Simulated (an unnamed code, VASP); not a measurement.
# TaO2: VASP beside the unnamed code, part 2 of 2

One calculation is typed for both programs; each brings its own data sets. How far apart do they land? The cell is taken from a series of runs on this material, whose earlier steps may have relaxed, scaled, displaced or heated it; both programs get it as it stands.

VASP 6.6.1 and the unnamed code.

So far. Step 2 (VASP: single point, PBE, pair 1): The run ends at a pressure of -0.67 GPa, with forces up to 0.88 eV/Å.

## Step 7: VASP: single point, PBE, pair 2

Level of this step: PBE; plane waves and PAW (Ta_pv, O) (VASP).

The same cell, functional, mesh and smearing now go to VASP, with its own data sets.

INCAR

```
SYSTEM = TaO2
PREC = Accurate
ENCUT = 520
EDIFF = 1E-06
NELM = 120
ISMEAR = 1
SIGMA = 0.15
LREAL = .FALSE.
ALGO = Normal
GGA = PE
NBANDS = 17
LASPH = .TRUE.
LORBIT = 11
LWAVE = .FALSE.
LCHARG = .FALSE.
ISIF = 2
LDIPOL = .TRUE.
IDIPOL = 3
DIPOL = 0.5 0.5 0.348
LVHAR = .TRUE.
GGA_COMPAT = .FALSE.
NELMDL = -8
KPAR = 2
```

POSCAR

```
TaO2
1.0
    2.9759263965      0.0000000000      0.0000000000
   -1.4879631983      2.5772278592      0.0000000000
    0.0000000000      0.0000000000     28.7000000000
Ta O
1 2
Direct
    0.3319610414      0.6639220828      0.3484320557
    0.6744269428      0.3488538857      0.3895865117
    0.6744269428      0.3488538857      0.3072775997
```

KPOINTS

```
Automatic mesh
0
Gamma
18 18 1
0 0 0
```

PAW data sets: Ta_pv and O (PBE family, release 64).

Started as:

```console
$ mpirun -np 2 vasp_std
```

Numbers of over 12 decimals in the logs are rounded to 6 here.

Log:

```text
[... set-up lines as in an earlier step ...]
 entering main loop
       N       E                     dE             d eps       ncg     rms          rms(c)
DAV:   1     0.173844973952E+03    0.17384E+03   -0.10924E+04  3822   0.100E+03
DAV:   2    -0.119119905609E+02   -0.18576E+03   -0.17900E+03  4259   0.242E+02
DAV:   3    -0.331129276208E+02   -0.21201E+02   -0.21079E+02  4063   0.887E+01
DAV:   4    -0.334419398559E+02   -0.32901E+00   -0.32738E+00  4468   0.119E+01
[...]
DAV:  21    -0.286407676456E+02   -0.61270E-05   -0.18659E-07  3041   0.141E-03    0.301E-04
DAV:  22    -0.286407720384E+02   -0.43928E-05   -0.15772E-07  2908   0.131E-03    0.130E-04
DAV:  23    -0.286407730305E+02   -0.99215E-06   -0.12652E-08  2241   0.449E-04
   1 F= -.28640773E+02 E0= -.28640615E+02  d E =-.472901E-03
```

Parts of OUTCAR (step 7):

```text
  Total        0.6155905     -0.0938916      0.2521362      0.0000000      0.0000000      0.0000000
  in kB        4.4806968     -0.6834086      1.8352235      0.0000000      0.0000000      0.0000000
  external PRESSURE =       1.8775039 kB  Pullay stress =       0.0000000 kB

 POSITION                                       TOTAL-FORCE (eV/Angst)
 -----------------------------------------------------------------------------------
     -0.00000      1.71108     10.00000         0.000000     -0.149957      0.000000
      1.48796      0.89908     11.18113        -0.000000      0.074978      0.129516
      1.48796      0.89908      8.81887        -0.000000      0.074978     -0.129516
 -----------------------------------------------------------------------------------
    total drift:                               -0.000000     -0.000276      0.000101

  FREE ENERGIE OF THE ION-ELECTRON SYSTEM (eV)
  ---------------------------------------------------
  free  energy   TOTEN  =       -28.6407730305 eV

  energy  without entropy=      -28.6403001296  energy(sigma->0) =      -28.64061540

[... 3 further parts left out ...]
[key lines of the parts left out:]
E-fermi :  -5.0881
```

The run ends at a pressure of 0.19 GPa, with forces up to 0.15 eV/Å.

## Step 8: Comparison

What differs besides the data sets and the points named for the pairs above, as far as they apply: the data sets hold 25 valence electrons in the unnamed code (on its default PAW (the set named soft_2) files) and 23 in VASP. Total energies have different zeros and are not compared.

Forces (eV/Å; atoms numbered as in POSCAR):

```csv
atom,"unnamed code x, y, z","VASP x, y, z"
Ta1,"0.000, -0.171, 0.000","0.000, -0.150, 0.000"
O2,"0.000, 0.085, 0.042","0.000, 0.075, 0.130"
O3,"0.000, 0.085, -0.042","0.000, 0.075, -0.130"
```

The forces differ by 42 meV/Å r.m.s., which is 48.7 % of the r.m.s. force of 0.086 eV/Å (both taken over all components). Where the cell holds vacuum, a pressure given here is an average over it and none of the material.

## Step 9: unnamed code: single point, PBE, pair 3

A single point takes one fixed geometry, so differences don't come from the geometry; what else differs is listed under the comparison.

The cell is taken from a series of runs on this material, whose earlier steps may have relaxed, scaled, displaced or heated it; both programs get it as it stands.

input.yaml

```yaml
crystal:
  lattice:
    - [2.9759263965, 0.0, 0.0]
    - [-1.4879631983, 2.5772278592, 0.0]
    - [0.0, 0.0, 28.7]
  atoms:
    - { symbol: Ta, position: [0.3305887494, 0.6611774989, 0.3484320557] }
    - { symbol: O, position: [0.6821872191, 0.3643744381, 0.3895865117] }
    - { symbol: O, position: [0.6821872191, 0.3643744381, 0.3072775997] }
  periodic: [true, true, false]
kpoints:
  mp_grid: { grid: [18, 18, 1] }
hamiltonian:
  xc: pbe
scf:
  occupations: { method: methfessel_paxton, width: 0.15 }
output:
  forces: true
  stress: true
  eigenvalues: true
```

Started as:

```console
$ dft run input.yaml --threads 8 --pin off --max-ram 14336MiB --backend cpu --events-out ev --progress --plain --runs-dir out
```

Log:

```text
[...]
Crystal: 3 atoms, lattice volume = 220.119 Å³
Basis set: ecut = 420 eV, 4187 PW (Γ), exchange–correlation on 40×40×384 points (8 copies of the dense FFT grid, shifted against one another)
Bands: 17, of which v1, the nominal top of the filled ones, is band 13 counted from 1 (12 counted from 0)
Symmetry: 4 space group operations
[...]
k-points: 91 of 324 (time reversal used)
[...]
--- Band table (eV; the first three rows and the last of 91) ---
  k-point 0: bands = [... 9 lower, -10.8605, -9.9772, -9.0339, -5.0413, -3.6010, -3.2945, -2.8665, -2.3735]
  k-point 1: bands = [... 9 lower, -10.9012, -10.0766, -8.9862, -5.0447, -3.5132, -3.2704, -2.9230, -2.3201]
  k-point 2: bands = [... 9 lower, -11.0156, -10.3180, -8.9012, -5.1830, -3.1936, -3.1342, -3.0227, -2.1757]
  k-point 90: bands = [... 9 lower, -10.6144, -10.5180, -8.9587, -7.3279, -3.2149, -1.4616, -1.2430, -0.2423]
[key lines of the parts left out:]
SCF converged after 6 iterations
Free energy (F): -11069.079700 eV
Fermi energy:    -6.787340 eV
P = ½ c Tr σ = 0.2902 N/m
```

The job ended after 4 s (8 threads of Arm Neoverse V2, shared host; peak memory 0.68 GiB).

## Step 10: VASP: single point, PBE, pair 3

The same cell, functional, mesh and smearing now go to VASP, with its own data sets.

INCAR is that of step 7.

POSCAR

```
TaO2
1.0
    2.9759263965      0.0000000000      0.0000000000
   -1.4879631983      2.5772278592      0.0000000000
    0.0000000000      0.0000000000     28.7000000000
Ta O
1 2
Direct
    0.3305887494      0.6611774989      0.3484320557
    0.6821872190      0.3643744381      0.3895865117
    0.6821872190      0.3643744381      0.3072775997
```

KPOINTS is that of step 7.

Started as:

```console
$ mpirun -np 2 vasp_std
```

Log:

```text
[... set-up lines as in an earlier step ...]
 entering main loop
       N       E                     dE             d eps       ncg     rms          rms(c)
DAV:   1     0.173900393115E+03    0.17390E+03   -0.10926E+04  3822   0.100E+03
DAV:   2    -0.118414115799E+02   -0.18574E+03   -0.17878E+03  4236   0.242E+02
DAV:   3    -0.331501853479E+02   -0.21309E+02   -0.21207E+02  4094   0.889E+01
DAV:   4    -0.334638536493E+02   -0.31367E+00   -0.31123E+00  4489   0.118E+01
[...]
DAV:  23    -0.286359808765E+02   -0.11759E-05   -0.19015E-08  2570   0.498E-04    0.713E-05
DAV:  24    -0.286359819736E+02   -0.10971E-05   -0.26157E-08  2902   0.489E-04    0.317E-05
DAV:  25    -0.286359820629E+02   -0.89303E-07   -0.97942E-10  2180   0.177E-04
   1 F= -.28635982E+02 E0= -.28635628E+02  d E =-.106156E-02
```

Parts of OUTCAR (step 10):

```text
  Total        0.8909032     -0.1384405      0.5390620      0.0000000      0.0000000      0.0000000
  in kB        6.4846154     -1.0076667      3.9236692      0.0000000      0.0000000      0.0000000
  external PRESSURE =       3.1335393 kB  Pullay stress =       0.0000000 kB

 POSITION                                       TOTAL-FORCE (eV/Angst)
 -----------------------------------------------------------------------------------
     -0.00000      1.70401     10.00000        -0.000000      0.362091      0.000000
      1.48796      0.93908     11.18113         0.000000     -0.181045      0.251170
      1.48796      0.93908      8.81887         0.000000     -0.181045     -0.251170
 -----------------------------------------------------------------------------------
    total drift:                                0.000001     -0.000263      0.000036

  FREE ENERGIE OF THE ION-ELECTRON SYSTEM (eV)
  ---------------------------------------------------
  free  energy   TOTEN  =       -28.6359820629 eV

  energy  without entropy=      -28.6349204998  energy(sigma->0) =      -28.63562821

[... 2 parts as in an earlier step ...]

[... 1 further part left out ...]
[key lines of the parts left out:]
E-fermi :  -5.0866
```

The run ends at a pressure of 0.31 GPa, with forces up to 0.36 eV/Å.

## Step 11: Comparison

What differs besides the data sets and the points named for the pairs above, as far as they apply: the data sets hold 25 valence electrons in the unnamed code (on its default PAW (the set named soft_2) files) and 23 in VASP. Total energies have different zeros and are not compared.

Forces (eV/Å; atoms numbered as in POSCAR):

```csv
atom,"unnamed code x, y, z","VASP x, y, z"
Ta1,"0.000, 0.322, 0.000","0.000, 0.362, 0.000"
O2,"0.000, -0.161, 0.161","0.000, -0.181, 0.251"
O3,"0.000, -0.161, -0.161","0.000, -0.181, -0.251"
```

The forces differ by 46 meV/Å r.m.s., which is 24.1 % of the r.m.s. force of 0.189 eV/Å (both taken over all components). Where the cell holds vacuum, a pressure given here is an average over it and none of the material.

## Step 12: Outcome

```json
{"r.m.s. force difference (single point, PBE, pair 1)": "9.3 % of the r.m.s. force", "r.m.s. force difference (single point, PBE, pair 2)": "42 meV/Å", "r.m.s. force difference (single point, PBE, pair 3)": "46 meV/Å"}
```

**Reading.** The r.m.s. force difference is 46 meV/Å (single point, PBE, pair 3), beyond the 12 meV/Å picked in this series as the mark of a large difference. The data sets hold unlike numbers of valence electrons (25 in the unnamed code and 23 in VASP), so part of the differences may come from the potentials. Single point, PBE, pair 1, VASP with the data sets Ta_sv_GW and O: r.m.s. force difference goes from 39 to 18 meV/Å. What causes the difference of the single point, PBE, pair 2 pair stays open here. What causes the difference of the single point, PBE, pair 3 pair stays open here. 5 further pairs of this series are not shown here. How closely two codes agree says nothing of how well the functional describes the real material.

[Lines on the potential files, build, host, timing and source positions are cut from VASP's logs without a mark.]

[Logs are printed without paths, hosts, clocks, repeated set-up lines and the standing remarks that a program may print on its own settings, such as how far it seeks lower states.]

[Hosts, paths, dates, database ids (printed as entryN), source tags and the programs' standing remarks are cut or masked in the printed files.]

[VASP runs that did not converge can be left out without a line of their own.]
